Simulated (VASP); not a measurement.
# BaBe3C (Pm-3m) in VASP: further runs

Runs on BaBe3C. Level: PBE. Tasks: single point, relaxation of cell and atoms.

All numbers are computed with VASP 6.6.1; they aren't measurements. Logs are shortened: lines on timing, memory, paths and dates and some standing lists are left out, and cuts for length are marked.

**1. The crystal as given**

It takes space group Pm-3m (No. 221, cubic). Conventional cell: a = 4.047 Å, b = 4.047 Å, c = 4.047 Å, α = 90.00°, β = 90.00°, γ = 90.00°. Ba (site symmetry m-3m) is surrounded by 12 Be at 2.86 Å. C (site symmetry m-3m) has 6 Be at 2.02 Å as nearest neighbours. Around Be (site symmetry 4/mmm) lie 2 C at 2.02 Å.

The cell comes from a database or a generator and needn't be the stable form of this composition.

**2. Single point, PBE**

INCAR

```
PREC = Accurate
ENCUT = 520
EDIFF = 1E-7
ISMEAR = -1
SIGMA = 0.05
LREAL = F
LASPH = T
NELM = 100
ALGO = Normal
ISIF = 2
LWAVE = F
LCHARG = F
GGA = PE
NBANDS = 18
```

KPOINTS

```
regular mesh
0
Gamma
  6 6 6
```

POSCAR

```
BaBe3C
1.0
    4.0469550397      0.0000000000      0.0000000000
    0.0000000000      4.0469550397      0.0000000000
    0.0000000000      0.0000000000      4.0469550397
Ba C Be
1 1 3
Direct
    0.0000000000      0.0000000000      0.0000000000
    0.5000000000      0.5000000000      0.5000000000
    0.5000000000      0.5000000000      0.0000000000
    0.5000000000      0.0000000000      0.5000000000
    0.0000000000      0.5000000000      0.5000000000
```

Potentials or basis: VASP PAW PBE potentials, release 64 (Ba_sv, C, Be).

Started as:

```
> cat potpaw_PBE.64/Ba_sv/POTCAR potpaw_PBE.64/C/POTCAR potpaw_PBE.64/Be/POTCAR > POTCAR
> mpirun -np 1 vasp_std > vasp.out
```

OUTCAR:

```text
PREC = Accurate
   ENCUT = 520
   EDIFF = 1E-7
   ISMEAR = -1
   LREAL = F
   LASPH = T
   NELM = 100
   ISIF = 2
   GGA = PE

 ion  position               nearest neighbor table
   1  0.000  0.000  0.000-   3 2.86   4 2.86   5 2.86   4 2.86   5 2.86   3 2.86   5 2.86   5 2.86
                             3 2.86   4 2.86   4 2.86   3 2.86
   2  0.500  0.500  0.500-   3 2.02   4 2.02   5 2.02   3 2.02   4 2.02   5 2.02
   3  0.500  0.500  0.000-   2 2.02   2 2.02   1 2.86   1 2.86   1 2.86   1 2.86
   4  0.500  0.000  0.500-   2 2.02   2 2.02   1 2.86   1 2.86   1 2.86   1 2.86
   5  0.000  0.500  0.500-   2 2.02   2 2.02   1 2.86   1 2.86   1 2.86   1 2.86

  LATTYP: Found a simple cubic cell.
 ALAT       =     4.0469550397

  Lattice vectors:

 A1 = (   4.0469550397,   0.0000000000,   0.0000000000)
 A2 = (   0.0000000000,   4.0469550397,   0.0000000000)
 A3 = (   0.0000000000,   0.0000000000,   4.0469550397)

Analysis of symmetry for initial positions (statically):
=====================================================================
 Subroutine PRICEL returns:
 Original cell was already a primitive cell.

 Routine SETGRP: Setting up the symmetry group for a
 simple cubic supercell.

 Subroutine GETGRP returns: Found 48 space group operations
 (whereof 48 operations were pure point group operations)
 out of a pool of 48 trial point group operations.

The static configuration has the point symmetry O_h .

Analysis of symmetry for dynamics (positions and initial velocities):
=====================================================================
 Subroutine PRICEL returns:
 Original cell was already a primitive cell.

 Routine SETGRP: Setting up the symmetry group for a
 simple cubic supercell.

 Subroutine GETGRP returns: Found 48 space group operations
 (whereof 48 operations were pure point group operations)
 out of a pool of 48 trial point group operations.

The dynamic configuration has the point symmetry O_h .

 Subroutine INISYM returns: Found 48 space group operations
 (whereof 48 operations are pure point group operations),
 and found     1 'primitive' translations

----------------------------------------------------------------------------------------

                                     Primitive cell

  volume of cell :      66.2804

  direct lattice vectors                    reciprocal lattice vectors
     4.046955040  0.000000000  0.000000000     0.247099360  0.000000000  0.000000000
     0.000000000  4.046955040  0.000000000     0.000000000  0.247099360  0.000000000
     0.000000000  0.000000000  4.046955040     0.000000000  0.000000000  0.247099360

  length of vectors
     4.046955040  4.046955040  4.046955040     0.247099360  0.247099360  0.247099360

  position of ions in fractional coordinates (direct lattice)
     0.000000000  0.000000000  0.000000000
     0.500000000  0.500000000  0.500000000
     0.500000000  0.500000000  0.000000000
     0.500000000  0.000000000  0.500000000
     0.000000000  0.500000000  0.500000000

  ion indices of the primitive-cell ions
   primitive index   ion index
                 1           1
                 2           2
                 3           3
                 4           4
                 5           5

----------------------------------------------------------------------------------------

 KPOINTS: regular mesh

Automatic generation of k-mesh.
 Grid dimensions read from file:
 generate k-points for:    6    6    6

 Generating k-lattice:

  Cartesian coordinates                     Fractional coordinates (reciprocal lattice)
     0.041183227  0.000000000  0.000000000     0.166666667  0.000000000  0.000000000
     0.000000000  0.041183227  0.000000000     0.000000000  0.166666667  0.000000000
     0.000000000  0.000000000  0.041183227     0.000000000  0.000000000  0.166666667

  Length of vectors
     0.041183227  0.041183227  0.041183227

  Shift w.r.t. Gamma in fractional coordinates (k-lattice)
     0.000000000  0.000000000  0.000000000

 Subroutine IBZKPT returns following result:
 ===========================================

 Found     20 irreducible k-points:

 Following reciprocal coordinates:
            Coordinates               Weight
  0.000000  0.000000  0.000000      1.000000
  0.166667  0.000000  0.000000      6.000000
  0.333333  0.000000  0.000000      6.000000
  0.500000  0.000000  0.000000      3.000000
  0.166667  0.166667  0.000000     12.000000
  0.333333  0.166667  0.000000     24.000000
[... 12 lines left out ...]
  0.500000  0.500000  0.333333      6.000000
  0.500000  0.500000  0.500000      1.000000
   k-points           NKPTS =     20   k-points in BZ     NKDIM =     20   number of bands    NBANDS=     18
   number of dos      NEDOS =    301   number of ions     NIONS =      5
   total plane-waves  NPLWV =  27000
   dimension x,y,z NGX =    30 NGY =   30 NGZ =   30
   dimension x,y,z NGXF=    60 NGYF=   60 NGZF=   60
   ions per type =               1   1   3
   NGX,Y,Z   is equivalent  to a cutoff of  12.32, 12.32, 12.32 a.u.
   NGXF,Y,Z  is equivalent  to a cutoff of  24.65, 24.65, 24.65 a.u.
 SYSTEM =  unknown system
   PREC   = accura    normal or accurate (medium, high low for compatibility)
   ISTART =      0    job   : 0-new  1-cont  2-samecut
   ICHARG =      2    charge: 1-file 2-atom 10-const
   ISPIN  =      1    spin polarized calculation?
   LNONCOLLINEAR =      F non collinear calculations
   LSORBIT =      F    spin-orbit coupling
   LASPH  =      T    aspherical Exc in radial PAW
   ENCUT  =  520.0 eV  38.22 Ry    6.18 a.u.   7.52  7.52  7.52*2*pi/ulx,y,z
   NELM   =    100;   NELMIN=  2; NELMDL= -5     # of ELM steps
   EDIFF  = 0.1E-06   stopping-criterion for ELM
   LREAL  =      F    real-space projection
   EDIFFG = 0.1E-05   stopping-criterion for IOM
   NSW    =      0    number of steps for IOM
   IBRION =     -1    ionic relax: 0-MD 1-quasi-New 2-CG
   NFREE  =      0    steps in history (QN), initial steepest desc. (CG)
   ISIF   =      2    stress and relaxation
   ISYM   =      2    0-nonsym 1-usesym 2-fastsym
   POTIM  = 0.5000    time-step for ionic-motion
   TEBEG  =    0.0;   TEEND  =   0.0 temperature during run
   PSTRESS=    0.0 pullay stress
   NELECT =      20.0000    total number of electrons
   NUPDOWN=      -1.0000    fix difference up-down
   EMIN   =  10.00;   EMAX   =-10.00  energy-range for DOS
   EFERMI =   0.00;   METHOD = LEGACY
   ISMEAR =    -1;   SIGMA  =   0.05  broadening in eV -4-tet -1-fermi 0-gaus
   EFERMI_NEDOS =   21; number of points for ismear=-14 and -15
   IALGO  =     38    algorithm
   IMIX   =      4    mixing-type and parameters
     AMIX     =   0.40;   BMIX     =  1.00
     AMIX_MAG =   1.60;   BMIX_MAG =  1.00
  volume/ion in A,a.u.               =      13.26        89.46
  Fermi-wavevector in a.u.,A,eV,Ry     =   1.098053  2.075018 16.404808  1.205719
  Thomas-Fermi vector in A             =   2.234423
   LORBIT       =      0    0 simple, 1 ext, 2 COOP (PROOUT), +10 PAW based schemes
   GGA     = PE    functional components
   LHFCALC =     F    Hartree Fock is set to
   AEXX    =    0.0000 exact exchange contribution
   IVDW    =     0    specifies the selected vdW correction
   LEPSILON=     F    determine dielectric tensor
   LRPA    =     F    only Hartree local field effects (RPA)
 non-spin polarized calculation
  energy-cutoff  :      520.00
  volume of cell :       66.28
 maximum number of plane-waves:      1804
   NGX = 15   NGY = 15   NGZ = 15

 number of electron      19.9999999 magnetization

 Free energy of the ion-electron system (eV)
  ---------------------------------------------------
  ext. energy  EPLUGINS =         0.00000000
  ---------------------------------------------------
  free energy    TOTEN  =       -16.58750784 eV

  energy without entropy =      -16.55000233  energy(sigma->0) =      -16.56875508

 E-fermi :   5.4560     XC(G=0): -10.3782

 val. band max:        5.4441270187   @ k =   0.5000   0.1667   0.1667
 cond. band min:       5.4882696041   @ k =   0.3333   0.3333   0.1667
 fundamental gap:      0.0441425854
 Fermi energy:         5.4560479306

 k-point     1 :       0.0000    0.0000    0.0000
  band No.  band energies     occupation
      1     -21.7544      2.00000
      2      -7.1510      2.00000
      3      -7.1510      2.00000
      4      -7.1510      2.00000
      5      -6.6422      2.00000
      6       1.1771      2.00000
[... 10 lines left out ...]
     17       9.5349      0.00000
     18      10.6760      0.00000

 k-point     2 :       0.1667    0.0000    0.0000
  band No.  band energies     occupation
      1     -21.7375      2.00000
      2      -7.7530      2.00000
      3      -7.1070      2.00000
      4      -7.1070      2.00000
      5      -6.1136      2.00000
      6       0.4152      2.00000
[... 10 lines left out ...]
     17       9.9338      0.00000
     18      10.4748      0.00000

 k-point     3 :       0.3333    0.0000    0.0000
  band No.  band energies     occupation
      1     -21.7034      2.00000
      2      -8.3858      2.00000
      3      -7.0154      2.00000
      4      -7.0154      2.00000
      5      -5.5812      2.00000
      6      -0.5905      2.00000
[... 10 lines left out ...]
     17      10.0388      0.00000
     18      10.0433      0.00000

 k-point     4 :       0.5000    0.0000    0.0000
  band No.  band energies     occupation
      1     -21.6861      2.00000
      2      -8.6298      2.00000
      3      -6.9678      2.00000
      4      -6.9678      2.00000
      5      -5.3602      2.00000
      6      -1.0078      2.00000
[... 291 lines left out ...]
      4      -7.5981      2.00000
      5      -6.1908      2.00000
      6      -0.0727      2.00000
[... 10 lines left out ...]
     17      11.3183      0.00000
     18      12.4775      0.00000

 k-point    19 :       0.5000    0.5000    0.3333
  band No.  band energies     occupation
      1     -21.5699      2.00000
      2      -7.8368      2.00000
      3      -7.8368      2.00000
      4      -7.5710      2.00000
      5      -6.2457      2.00000
      6      -0.0252      2.00000
[... 10 lines left out ...]
     17      12.4424      0.00000
     18      12.4601      0.00000

 k-point    20 :       0.5000    0.5000    0.5000
  band No.  band energies     occupation
      1     -21.5531      2.00000
      2      -7.7834      2.00000
      3      -7.7834      2.00000
      4      -7.7834      2.00000
      5      -6.1858      2.00000
      6      -0.2972      2.00000
[... 10 lines left out ...]
     17      12.5531      0.00000
     18      12.5531      0.00000

------------------------ aborting loop because EDIFF is reached ----------------------------------------

  FORCE on cell =-STRESS in cart. coord.  units (eV):
  Direction    XX          YY          ZZ          XY          YZ          ZX
  --------------------------------------------------------------------------------------
  -------------------------------------------------------------------------------------
  Total        0.2830625      0.2830625      0.2830625      0.0000000     -0.0000000      0.0000000
  in kB        6.8423892      6.8423892      6.8423892      0.0000000     -0.0000000      0.0000000
  external PRESSURE =       6.8423892 kB  Pullay stress =       0.0000000 kB

 VOLUME and BASIS-vectors are now :
 -----------------------------------------------------------------------------
  energy-cutoff  :      520.00
  volume of cell :       66.28
      direct lattice vectors                 reciprocal lattice vectors
     4.046955040  0.000000000  0.000000000     0.247099360  0.000000000  0.000000000
     0.000000000  4.046955040  0.000000000     0.000000000  0.247099360  0.000000000
     0.000000000  0.000000000  4.046955040     0.000000000  0.000000000  0.247099360

 POSITION                                       TOTAL-FORCE (eV/Angst)
 -----------------------------------------------------------------------------------
      0.00000      0.00000      0.00000         0.000000      0.000000      0.000000
      2.02348      2.02348      2.02348         0.000000      0.000000      0.000000
      2.02348      2.02348      0.00000         0.000000      0.000000      0.000000
      2.02348      0.00000      2.02348         0.000000      0.000000      0.000000
      0.00000      2.02348      2.02348         0.000000      0.000000      0.000000
 -----------------------------------------------------------------------------------
    total drift:                                0.000000      0.000000      0.000000

  FREE ENERGIE OF THE ION-ELECTRON SYSTEM (eV)
  ---------------------------------------------------
  free  energy   TOTEN  =       -16.5875078370 eV

  energy  without entropy=      -16.5500023304  energy(sigma->0) =      -16.56875508
```

It took 10 s on 1 thread of Intel Xeon 6975P-C (Granite Rapids), shared host; peak memory 0.17 GiB.

Results:

```yaml
Free_energy: -16.5875 eV
Pressure: 0.7 GPa
Band_gap_on_the_k_mesh: none (metal or under the smearing width)
```

The run has no spin-orbit coupling, so splittings on Ba are missing.

**3. Relaxation of cell and atoms, PBE**

This run uses another cell than the first one, of 16.27 Å³/atom, 1.227 times its volume.

INCAR

```
PREC = Accurate
ENCUT = 600
EDIFF = 1E-6
ISMEAR = -1
SIGMA = 0.05
LREAL = F
LASPH = T
NELM = 100
ALGO = Normal
ISIF = 3
LWAVE = F
LCHARG = F
GGA = PE
IBRION = 2
NSW = 90
EDIFFG = -0.015
```

KPOINTS is that of step 2.

POSCAR: that of step 2 with these lines changed.

```diff
@@ -2,5 +2,5 @@
 1.0
-    4.0469550397      0.0000000000      0.0000000000
-    0.0000000000      4.0469550397      0.0000000000
-    0.0000000000      0.0000000000      4.0469550397
+    4.3330000000      0.0000000000      0.0000000000
+    0.0000000000      4.3330000000      0.0000000000
+    0.0000000000      0.0000000000      4.3330000000
 Ba C Be
```

Potentials or basis: VASP PAW PBE potentials, release 64 (Ba_sv, C, Be).

Started as:

```
> cat potpaw_PBE.64/Ba_sv/POTCAR potpaw_PBE.64/C/POTCAR potpaw_PBE.64/Be/POTCAR > POTCAR
> mpirun -np 1 vasp_std > vasp.out
```

It took 42 s on 1 thread of Intel Xeon 6975P-C (Granite Rapids), shared host; peak memory 0.23 GiB.

The run converged. Its results:

* Free energy: -16.5933 eV
* Relaxed volume: 13.42 Å³/atom
* Relaxed cell: a = 4.064 Å, b = 4.064 Å, c = 4.064 Å, α = 90.00°, β = 90.00°, γ = 90.00°
* Space group after relaxing (to 0.05 Å): Pm-3m (No. 221)
* Energy gained by relaxing: 61.1 meV/atom
* Ionic steps: 5
* Pressure after relaxing: -0.1 GPa
* Band gap on the k mesh: none (metal or under the smearing width)

Step by step:
| step | energy change (eV) | largest force (eV/Å) | pressure (GPa) | volume (Å³) |
| --- | --- | --- | --- | --- |
| 1 | 0.0000 | 0.0000 | -6.04 | 81.35 |
| 2 | -0.2142 | 0.0000 | -3.59 | 74.34 |
| 3 | -0.3000 | 0.0000 | -1.07 | 68.62 |
| 4 | -0.3050 | 0.0000 | 0.43 | 66.52 |
| 5 | -0.3057 | 0.0000 | -0.07 | 67.10 |

Final structure:
```yaml
crystal:
  lattice:
    - [4.06358, 0.00000, 0.00000]
    - [0.00000, 4.06358, 0.00000]
    - [0.00000, 0.00000, 4.06358]
  atoms:
    - { symbol: Ba, position: [0.00000, 0.00000, 0.00000] }
    - { symbol: C, position: [0.50000, 0.50000, 0.50000] }
    - { symbol: Be, position: [0.50000, 0.50000, 0.00000] }
    - { symbol: Be, position: [0.50000, 0.00000, 0.50000] }
    - { symbol: Be, position: [0.00000, 0.50000, 0.50000] }
```

Levels at points of the mesh, in eV from the Fermi level:
| k point | band 7 | band 8 | band 9 | band 10 | band 11 | band 12 | band 13 | band 14 |
| --- | --- | --- | --- | --- | --- | --- | --- | --- |
| (0.00, 0.00, 0.00) | -4.24 | -4.24 | -1.84 | -1.84 | -1.60 | 3.79 | 3.79 | 3.79 |
| (0.50, 0.00, 0.00) | -4.62 | -4.62 | -1.27 | 1.42 | 1.55 | 1.93 | 1.93 | 2.05 |
| (0.50, 0.50, 0.00) | -4.50 | -3.90 | -2.79 | -0.84 | -0.26 | -0.26 | 3.72 | 3.72 |
| (0.50, 0.50, 0.50) | -5.70 | -5.70 | 0.72 | 0.72 | 0.72 | 3.07 | 3.07 | 3.07 |

Caveat: the volume moved by over 15 % at a fixed basis, so the end points are rough. The run has no spin-orbit coupling, so splittings on Ba are missing.
